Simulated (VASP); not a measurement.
# LaCr2Si2C with PBEsol + U: from relaxation to properties

What structure does LaCr2Si2C take at this level, and what are its properties? The steps: magnetic order: ferromagnetic, magnetic order: antiferromagnetic within the cell, magnetic order: antiferromagnetic, q = (0, 0, 1/2), magnetic order: antiferromagnetic, q = (1/2, 1/2, 1/2), magnetic order: antiferromagnetic, q = (1/2, 1/2, 0), the orders side by side, relaxing cell and atoms (PBEsol + U), second relaxation, density, ELF and potential (PBEsol + U), band structure (PBEsol + U), density of states (PBEsol + U), zone-centre phonons (PBEsol + U) and optical spectrum (PBEsol + U). The start is a computed cell from the Materials Project.

Program: VASP 6.6.1. Level of theory: PBEsol, DFT+U (Cr d 4 eV), spin-polarised from a ferromagnetic start; plane waves and PAW (La, Cr_pv, Si, C), in the first sound run; inputs show where later runs differ. Results are calculated unless marked as measured.

## Step 1: The starting structure

It takes space group P4/mmm (No. 123, tetragonal). The conventional cell has a = 4.021 Å, b = 4.021 Å, c = 5.559 Å, α = 90.00°, β = 90.00°, γ = 90.00°. Nearest to La lie 2 C at 2.78 Å and 8 Si at 3.11 Å. Cr has 2 C at 2.01 Å and 4 Si at 2.53 Å nearest. Nearest to Si lie 2 Si at 2.50 to 3.06 Å and 4 Cr at 2.53 Å and 4 La at 3.11 Å. Nearest to C lie 4 Cr at 2.01 Å and 2 La at 2.78 Å. Farther neighbours are not listed.

## Step 2: Magnetic order: ferromagnetic

The properties of a magnet depend on its order, so a few collinear patterns are compared first on the cell as listed, beginning with all moments parallel. PBEsol restores the gradient expansion of exchange and is tuned for the cells of solids. A Hubbard U penalises fractional filling of the localised shell, which semilocal functionals favour.

Input file INCAR:

```
SYSTEM = LaCr2Si2C
PREC = Accurate
ENCUT = 520
EDIFF = 1E-06
NELM = 150
ISMEAR = 0
SIGMA = 0.05
LREAL = .FALSE.
ALGO = Normal
GGA = PS
NBANDS = 36
ISPIN = 2
MAGMOM = 0 3 3 0 0 0
LDAU = .TRUE.
LDAUTYPE = 2
LDAUL = -1 2 -1 -1
LDAUU = 0 4 0 0
LDAUJ = 0 0 0 0
LDAUPRINT = 1
LASPH = .TRUE.
LMAXMIX = 6
AMIX = 0.2
BMIX = 1E-04
AMIX_MAG = 0.8
BMIX_MAG = 1E-04
LORBIT = 11
LWAVE = .FALSE.
LCHARG = .FALSE.
KPAR = 8
ISIF = 2
```

Input file POSCAR:

```
LaCr2Si2C
1.0
    4.0207253300      0.0000000000      0.0000000000
    0.0000000000      4.0207253300      0.0000000000
    0.0000000000      0.0000000000      5.5590229800
La Cr Si C
1 2 2 1
Direct
    0.0000000000      0.0000000000      0.0000000000
    0.0000000000      0.5000000000      0.5000000000
    0.5000000000      0.0000000000      0.5000000000
    0.5000000000      0.5000000000      0.7753029900
    0.5000000000      0.5000000000      0.2246970100
    0.0000000000      0.0000000000      0.5000000000
```

Input file KPOINTS:

```
Automatic mesh
0
Gamma
6 6 4
0 0 0
```

Potentials, in the order of the species: La, Cr_pv, Si and C (PBE family, release 64).

Command:

```console
$ mpirun -np 8 vasp_std
```

The program printed:

```text
[banner, memory and clock lines left out]
running    8 mpi-ranks, on    1 nodes
 distrk:  each k-point on    1 cores,    8 groups
 distr:  one band on    1 cores,    1 groups

 POSCAR found type information on POSCAR LaCrSiC
 POSCAR found :  4 types and       6 ions
|                                                                             |
|           W    W    AA    RRRRR   N    N  II  N    N   GGGG   !!!           |
|           W    W   A  A   R    R  NN   N  II  NN   N  G    G  !!!           |
|           W    W  A    A  R    R  N N  N  II  N N  N  G       !!!           |
|           W WW W  AAAAAA  RRRRR   N  N N  II  N  N N  G  GGG   !            |
|           WW  WW  A    A  R   R   N   NN  II  N   NN  G    G                |
|           W    W  A    A  R    R  N    N  II  N    N   GGGG   !!!           |
|                                                                             |
|     For optimal performance we recommend to set                             |
|       NCORE = 2 up to number-of-cores-per-socket                            |
|     NCORE specifies how many cores store one orbital (NPAR=cpu/NCORE).      |
|     This setting can greatly improve the performance of VASP for DFT.       |
|     The default, NCORE=1 might be grossly inefficient on modern             |
|     multi-core architectures or massively parallel machines. Do your        |
|     Unfortunately you need to use the default for GW and RPA                |
|     calculations (for HF NCORE is supported but not extensively tested      |
|     yet).                                                                   |
|                                                                             |

|                                                                             |
|               ----> ADVICE to this user running VASP <----                  |
|                                                                             |
|     You enforced a specific xc type in the INCAR file but a different       |
|     [... a line on the potential file left out ...]
|     I HOPE YOU KNOW WHAT YOU ARE DOING!                                     |
|                                                                             |

 LDA part: xc-table for (Slater+PW92), standard interpolation
 POSCAR, INCAR and KPOINTS ok, starting setup
 FFT: planning ... GRIDC
 FFT: planning ... GRID_SOFT
 FFT: planning ... GRID
 WAVECAR not read
 entering main loop
       N       E                     dE             d eps       ncg     rms          rms(c)
DAV:   1     0.446357077381E+03    0.44636E+03   -0.21688E+04  5428   0.177E+03
DAV:   2     0.179276187001E+02   -0.42843E+03   -0.39074E+03  4480   0.392E+02
DAV:   3    -0.451416326377E+02   -0.63069E+02   -0.58259E+02  5616   0.139E+02
DAV:   4    -0.499140623883E+02   -0.47724E+01   -0.45886E+01  7664   0.390E+01
DAV:   5    -0.501263488562E+02   -0.21229E+00   -0.20931E+00  6716   0.666E+00    0.341E+01
DAV:   6    -0.450364763445E+02    0.50899E+01   -0.96262E+01  6908   0.567E+01    0.203E+01
DAV:   7    -0.414012407542E+02    0.36352E+01   -0.34149E+01  6868   0.362E+01    0.100E+01
DAV:   8    -0.418141852942E+02   -0.41294E+00   -0.35976E+00  7156   0.990E+00    0.660E+00
DAV:   9    -0.420130070319E+02   -0.19882E+00   -0.12852E+00  6680   0.647E+00    0.369E+00
DAV:  10    -0.420384900315E+02   -0.25483E-01   -0.34432E-01  6996   0.330E+00    0.246E+00
DAV:  11    -0.420366853377E+02    0.18047E-02   -0.11231E-01  6336   0.174E+00    0.116E+00
DAV:  12    -0.420545785823E+02   -0.17893E-01   -0.60628E-02  7000   0.163E+00    0.419E-01
DAV:  13    -0.420563422162E+02   -0.17636E-02   -0.11152E-02  7608   0.542E-01    0.361E-01
DAV:  14    -0.420565772862E+02   -0.23507E-03   -0.10135E-03  7144   0.141E-01    0.284E-01
DAV:  15    -0.420573161890E+02   -0.73890E-03   -0.16984E-03  6096   0.170E-01    0.136E-01
DAV:  16    -0.420576528590E+02   -0.33667E-03   -0.76187E-04  7232   0.130E-01    0.698E-02
DAV:  17    -0.420577500222E+02   -0.97163E-04   -0.19321E-04  7080   0.762E-02    0.390E-02
DAV:  18    -0.420577743406E+02   -0.24318E-04   -0.55686E-05  7544   0.369E-02    0.255E-02
DAV:  19    -0.420577987988E+02   -0.24458E-04   -0.58882E-05  6556   0.342E-02    0.165E-02
DAV:  20    -0.420578038000E+02   -0.50012E-05   -0.24632E-05  7832   0.218E-02    0.789E-03
DAV:  21    -0.420578051464E+02   -0.13464E-05   -0.44274E-06  5516   0.860E-03    0.425E-03
DAV:  22    -0.420578055459E+02   -0.39952E-06   -0.79665E-07  3700   0.538E-03
   1 F= -.42057806E+02 E0= -.42056777E+02  d E =-.205616E-02  mag=     4.5356
```

Wall time 59 s (8 MPI ranks of AMD EPYC 7R43, shared host); peak memory 2.8 GiB.

Lines that name or quote the potential files are left out of all logs, and their timing lines are given in words.

From OUTCAR (step 2):

```text
ion  position               nearest neighbor table
   1  0.000  0.000  0.000-   6 2.78   6 2.78   4 3.11   5 3.11   4 3.11   5 3.11   4 3.11   5 3.11
                             4 3.11   5 3.11
   2  0.000  0.500  0.500-   6 2.01   6 2.01   4 2.53   5 2.53   4 2.53   5 2.53   3 2.84   3 2.84
                             3 2.84   3 2.84
   3  0.500  0.000  0.500-   6 2.01   6 2.01   4 2.53   4 2.53   5 2.53   5 2.53   2 2.84   2 2.84
                             2 2.84   2 2.84
   4  0.500  0.500  0.775-   5 2.50   3 2.53   2 2.53   3 2.53   2 2.53   5 3.06   1 3.11   1 3.11
                             1 3.11   1 3.11
   5  0.500  0.500  0.225-   4 2.50   3 2.53   2 2.53   3 2.53   2 2.53   4 3.06   1 3.11   1 3.11
                             1 3.11   1 3.11
   6  0.000  0.000  0.500-   2 2.01   3 2.01   2 2.01   3 2.01   1 2.78   1 2.78

  LATTYP: Found a simple tetragonal cell.
 ALAT       =     4.0207253300
 C/A-ratio  =     1.3825920757

 Subroutine GETGRP returns: Found 16 space group operations
 (whereof 16 operations were pure point group operations)

The static configuration has the point symmetry D_4h.

 Found     30 irreducible k-points:

   k-points           NKPTS =     30   k-points in BZ     NKDIM =     30   number of bands    NBANDS=     36

   dimension x,y,z NGX =    30 NGY =   30 NGZ =   42
   dimension x,y,z NGXF=    60 NGYF=   60 NGZF=   84

   ENCUT  =  520.0 eV  38.22 Ry    6.18 a.u.   7.48  7.48 10.34*2*pi/ulx,y,z

   NELECT =      47.0000    total number of electrons

 k-points in reciprocal lattice and weights: Automatic mesh
   0.00000000  0.00000000  0.00000000       0.007
   0.16666667  0.00000000  0.00000000       0.028
   0.33333333  0.00000000  0.00000000       0.028
   0.50000000  0.00000000  0.00000000       0.014
   0.16666667  0.16666667  0.00000000       0.028
   0.33333333  0.16666667  0.00000000       0.056
   0.50000000  0.16666667  0.00000000       0.028
   0.33333333  0.33333333  0.00000000       0.028
   0.50000000  0.33333333  0.00000000       0.028
[...]
0.50000000  0.33333333  0.50000000       0.028
   0.50000000  0.50000000  0.50000000       0.007

atom =   2  type =  2  l = 2

 onsite density matrix

spin component  1

  0.4203  0.0000 -0.0000  0.0000  0.0000
  0.0000  0.7961 -0.0000 -0.0000 -0.0000
 -0.0000 -0.0000  0.7319  0.0000 -0.0964
  0.0000 -0.0000  0.0000  0.7735 -0.0000
  0.0000 -0.0000 -0.0964 -0.0000  0.6970

spin component  2

  0.1682  0.0000  0.0000 -0.0000 -0.0000
  0.0000  0.0861 -0.0000 -0.0000 -0.0000
  0.0000 -0.0000  0.1339 -0.0000  0.1207
 -0.0000 -0.0000 -0.0000  0.1793  0.0000
 -0.0000 -0.0000  0.1207  0.0000  0.2730

 occupancies and eigenvectors

  o =  0.0642  v =  0.0000  0.0000  0.0000  0.0000  0.0000  0.0000 -0.0000 -0.8658  0.0000  0.5003      0.0000  0.0000  0.0000  0.0000  0.0000  0.0000  0.0000  0.0000  0.0000  0.0000
  o =  0.0861  v =  0.0000  0.0000  0.0000  0.0000  0.0000  0.0000  1.0000 -0.0000 -0.0000  0.0000      0.0000  0.0000  0.0000  0.0000  0.0000  0.0000  0.0000  0.0000  0.0000  0.0000
  o =  0.1682  v =  0.0000  0.0000  0.0000  0.0000  0.0000  1.0000  0.0000  0.0000  0.0000  0.0000      0.0000  0.0000  0.0000  0.0000  0.0000  0.0000  0.0000  0.0000  0.0000  0.0000
  o =  0.1793  v =  0.0000  0.0000  0.0000  0.0000  0.0000  0.0000  0.0000  0.0000  1.0000 -0.0000      0.0000  0.0000  0.0000  0.0000  0.0000  0.0000  0.0000  0.0000  0.0000  0.0000
  o =  0.3428  v =  0.0000  0.0000  0.0000  0.0000  0.0000  0.0000 -0.0000  0.5003  0.0000  0.8658      0.0000  0.0000  0.0000  0.0000  0.0000  0.0000  0.0000  0.0000  0.0000  0.0000
  o =  0.4203  v =  1.0000  0.0000  0.0000  0.0000  0.0000  0.0000  0.0000  0.0000  0.0000  0.0000      0.0000  0.0000  0.0000  0.0000  0.0000  0.0000  0.0000  0.0000  0.0000  0.0000
  o =  0.6165  v =  0.0000  0.0000  0.6412  0.0000  0.7674  0.0000  0.0000  0.0000  0.0000  0.0000      0.0000  0.0000  0.0000  0.0000  0.0000  0.0000  0.0000  0.0000  0.0000  0.0000
  o =  0.7735  v =  0.0000 -0.0000  0.0000  1.0000 -0.0000  0.0000  0.0000  0.0000  0.0000  0.0000      0.0000  0.0000  0.0000  0.0000  0.0000  0.0000  0.0000  0.0000  0.0000  0.0000
  o =  0.7961  v =  0.0000 -1.0000 -0.0000 -0.0000  0.0000  0.0000  0.0000  0.0000  0.0000  0.0000      0.0000  0.0000  0.0000  0.0000  0.0000  0.0000  0.0000  0.0000  0.0000  0.0000
  o =  0.8124  v =  0.0000  0.0000 -0.7674  0.0000  0.6412  0.0000  0.0000  0.0000  0.0000  0.0000      0.0000  0.0000  0.0000  0.0000  0.0000  0.0000  0.0000  0.0000  0.0000  0.0000

atom =   3  type =  2  l = 2

 onsite density matrix

spin component  1

  0.4203  0.0000  0.0000 -0.0000  0.0000
  0.0000  0.7735  0.0000 -0.0000  0.0000
  0.0000  0.0000  0.7319  0.0000  0.0964
 -0.0000 -0.0000  0.0000  0.7961 -0.0000
  0.0000  0.0000  0.0964 -0.0000  0.6970

spin component  2

  0.1682  0.0000 -0.0000 -0.0000 -0.0000
  0.0000  0.1793 -0.0000 -0.0000 -0.0000
 -0.0000 -0.0000  0.1339 -0.0000 -0.1207
 -0.0000 -0.0000 -0.0000  0.0861  0.0000
 -0.0000 -0.0000 -0.1207  0.0000  0.2730

 occupancies and eigenvectors

  o =  0.0642  v =  0.0000  0.0000  0.0000  0.0000  0.0000  0.0000 -0.0000  0.8658  0.0000  0.5003      0.0000  0.0000  0.0000  0.0000  0.0000  0.0000  0.0000  0.0000  0.0000  0.0000
  o =  0.0861  v =  0.0000  0.0000  0.0000  0.0000  0.0000  0.0000  0.0000 -0.0000 -1.0000  0.0000      0.0000  0.0000  0.0000  0.0000  0.0000  0.0000  0.0000  0.0000  0.0000  0.0000
  o =  0.1682  v =  0.0000  0.0000  0.0000  0.0000  0.0000  1.0000  0.0000  0.0000  0.0000  0.0000      0.0000  0.0000  0.0000  0.0000  0.0000  0.0000  0.0000  0.0000  0.0000  0.0000
  o =  0.1793  v =  0.0000  0.0000  0.0000  0.0000  0.0000  0.0000 -1.0000 -0.0000 -0.0000 -0.0000      0.0000  0.0000  0.0000  0.0000  0.0000  0.0000  0.0000  0.0000  0.0000  0.0000
  o =  0.3428  v =  0.0000  0.0000  0.0000  0.0000  0.0000  0.0000  0.0000 -0.5003 -0.0000  0.8658      0.0000  0.0000  0.0000  0.0000  0.0000  0.0000  0.0000  0.0000  0.0000  0.0000
  o =  0.4203  v =  1.0000  0.0000  0.0000  0.0000  0.0000  0.0000  0.0000  0.0000  0.0000  0.0000      0.0000  0.0000  0.0000  0.0000  0.0000  0.0000  0.0000  0.0000  0.0000  0.0000
  o =  0.6165  v =  0.0000  0.0000 -0.6412  0.0000  0.7674  0.0000  0.0000  0.0000  0.0000  0.0000      0.0000  0.0000  0.0000  0.0000  0.0000  0.0000  0.0000  0.0000  0.0000  0.0000
  o =  0.7735  v =  0.0000  1.0000 -0.0000  0.0000 -0.0000  0.0000  0.0000  0.0000  0.0000  0.0000      0.0000  0.0000  0.0000  0.0000  0.0000  0.0000  0.0000  0.0000  0.0000  0.0000
  o =  0.7961  v =  0.0000 -0.0000 -0.0000  1.0000 -0.0000  0.0000  0.0000  0.0000  0.0000  0.0000      0.0000  0.0000  0.0000  0.0000  0.0000  0.0000  0.0000  0.0000  0.0000  0.0000
  o =  0.8124  v =  0.0000 -0.0000 -0.7674 -0.0000 -0.6412  0.0000  0.0000  0.0000  0.0000  0.0000      0.0000  0.0000  0.0000  0.0000  0.0000  0.0000  0.0000  0.0000  0.0000  0.0000

 average (electrostatic) potential at core
       1 -93.3201       2 -66.7163       3 -66.7163       4 -79.1653       5 -79.1653
       6 -45.1952

 E-fermi :   9.8498

 spin component 1
 k-point     1 :       0.0000    0.0000    0.0000
  band No.  band energies     occupation
    ...
     21       7.2795      1.00000
     22       7.4868      1.00000
     23       7.4868      1.00000
     24       8.1547      1.00000
     25       9.2302      1.00000
     26      10.0599      0.00000
     27      10.2443      0.00000
     28      10.2443      0.00000
     29      10.3014      0.00000
     30      11.9707      0.00000
    ...

 k-point     2 :       0.1667    0.0000    0.0000
  band No.  band energies     occupation
    ...
     22       7.3552      1.00000
     23       7.4947      1.00000
     24       7.6963      1.00000
     25       9.6682      1.00000
     26       9.7519      0.99718
     27      10.0198      0.00000
     28      10.5078      0.00000
     29      10.5259      0.00000
     30      10.8633      0.00000
     31      12.0154      0.00000
    ...

 k-point     3 :       0.3333    0.0000    0.0000
  band No.  band energies     occupation
    ...
     23       7.4275      1.00000
     24       7.8544      1.00000
     25       9.1860      1.00000
     26       9.6342      1.00000
     27       9.8324      0.68879
     28      10.5591      0.00000
     29      10.9363      0.00000
     30      11.5588      0.00000
     31      12.1033      0.00000
     32      12.7773      0.00000
    ...

 k-point     4 :       0.5000    0.0000    0.0000
  band No.  band energies     occupation
    ...
     23       7.4943      1.00000
     24       8.1853      1.00000
     25       8.9935      1.00000
     26       9.4174      1.00000
     27       9.4373      1.00000
     28      10.9702      0.00000
     29      11.1527      0.00000
     30      12.1447      0.00000
     31      12.2363      0.00000
     32      12.7746      0.00000
    ...

 k-point     5 :       0.1667    0.1667    0.0000
  band No.  band energies     occupation
    ...
     21       7.2715      1.00000
     22       7.3999      1.00000
     23       7.4814      1.00000
     24       7.5509      1.00000
     25       9.0048      1.00000
     26       9.9887      0.00004
     27      10.1409      0.00000
     28      10.2726      0.00000
     29      10.9702      0.00000
     30      11.2957      0.00000
    ...

 k-point     6 :       0.3333    0.1667    0.0000
  band No.  band energies     occupation
    ...
     22       7.0964      1.00000
     23       7.4068      1.00000
     24       7.7941      1.00000
     25       9.0956      1.00000
     26       9.4121      1.00000
     27      10.0030      0.00001
     28      10.6494      0.00000
     29      11.1848      0.00000
     30      11.7403      0.00000
     31      11.8570      0.00000
    ...

  Total        2.5958309      2.5958309      0.5955779      0.0000000      0.0000000     -0.0000000
  in kB       46.2785459     46.2785459     10.6179795      0.0000000      0.0000000     -0.0000000
  external PRESSURE =      34.3916904 kB  Pullay stress =       0.0000000 kB

  energy-cutoff  :      520.00
  volume of cell :       89.87
      direct lattice vectors                 reciprocal lattice vectors
     4.020725330  0.000000000  0.000000000     0.248711344  0.000000000  0.000000000
     0.000000000  4.020725330  0.000000000     0.000000000  0.248711344  0.000000000
     0.000000000  0.000000000  5.559022980     0.000000000  0.000000000  0.179887726

 POSITION                                       TOTAL-FORCE (eV/Angst)
 -----------------------------------------------------------------------------------
      0.00000      0.00000      0.00000        -0.000000     -0.000000     -0.000000
      0.00000      2.01036      2.77951        -0.000000     -0.000000     -0.000000
      2.01036      0.00000      2.77951        -0.000000     -0.000000     -0.000000
      2.01036      2.01036      4.30993         0.000000      0.000000      0.757559
      2.01036      2.01036      1.24910        -0.000000      0.000000     -0.757559
      0.00000      0.00000      2.77951        -0.000000     -0.000000     -0.000000
 -----------------------------------------------------------------------------------
    total drift:                                0.000000     -0.000000      0.000000

  FREE ENERGIE OF THE ION-ELECTRON SYSTEM (eV)
  ---------------------------------------------------
  free  energy   TOTEN  =       -42.0578055459 eV

  energy  without entropy=      -42.0557493870  energy(sigma->0) =      -42.05677747

 total charge
# of ion       s       p       d       f       tot
--------------------------------------------------
    1        2.032   5.632   0.851   0.164   8.680
    2        0.331   6.388   4.225   0.000  10.944
    3        0.331   6.388   4.225   0.000  10.944
    4        0.772   0.914   0.000   0.000   1.685
    5        0.772   0.914   0.000   0.000   1.685
    6        0.892   1.463   0.000   0.000   2.355
--------------------------------------------------
tot          5.128  21.700   9.301   0.164  36.293

 magnetization (x)
# of ion       s       p       d       f       tot
--------------------------------------------------
    1       -0.004  -0.005   0.023  -0.021  -0.007
    2        0.010   0.021   2.571   0.000   2.602
    3        0.010   0.021   2.571   0.000   2.602
    4       -0.033  -0.112   0.000   0.000  -0.144
    5       -0.033  -0.112   0.000   0.000  -0.144
    6       -0.034  -0.275   0.000   0.000  -0.309
--------------------------------------------------
tot         -0.083  -0.461   5.164  -0.021   4.599

[... 6 further parts left out ...]
```

The k-mesh is coarse for a metal. A U on the itinerant d states of such a compound is hard to justify; it moves the bands at the Fermi level and favours large moments. The PAW data sets were made with PBE, which is usual practice but a small mismatch for other functionals. At this level the cell is under a pressure of 3.4 GPa, so at these settings it is away from equilibrium.

Numbers from this step:

```yaml
scf_cycles: 22
electrons: 47
bands: 36
irreducible_k_points: 30
symmetry_operations: 16
free_energy_toten: -42.06 eV
energy_at_zero_smearing: -42.06 eV
fermi_energy: 9.850 eV
pressure: 3.439 GPa
moment_of_the_cell_from_the_last_line_of_the_log: 4.536 μB
metallic: yes
```

Spin moment in the PAW sphere by atom:

| atom | spin moment in the PAW sphere (μB) |
| --- | --- |
| La1 | -0.01 |
| Cr2 | 2.60 |
| Cr3 | 2.60 |
| Si4 | -0.14 |
| Si5 | -0.14 |
| C6 | -0.31 |

Force by atom:

| atom | x (eV/Å) | y (eV/Å) | z (eV/Å) | size |
| --- | --- | --- | --- | --- |
| La1 | 0.000 | 0.000 | 0.000 | 0.000 |
| Cr2 | 0.000 | 0.000 | 0.000 | 0.000 |
| Cr3 | 0.000 | 0.000 | 0.000 | 0.000 |
| Si4 | 0.000 | 0.000 | 0.758 | 0.758 |
| Si5 | 0.000 | 0.000 | -0.758 | 0.758 |
| C6 | 0.000 | 0.000 | 0.000 | 0.000 |

The run ends ferromagnetic with a largest moment of 2.60 μB, and the mesh shows no gap.

(Part 1 of 12 ends here.)

[Lines on the potential files, build, host, timing and source positions are cut from VASP's logs without a mark.]

[Logs are printed without paths, hosts, clocks, repeated set-up lines and the standing remarks that a program may print on its own settings, such as how far it seeks lower states.]

[Hosts, paths, dates, database ids (printed as entryN), source tags and the programs' standing remarks are cut or masked in the printed files.]

[A measured line is paired with the nearest computed mode of its activity, which favours agreement.]

[In band tables of VASP the shares of atoms and orbitals are scaled to a sum of 1 inside the atoms' spheres.]
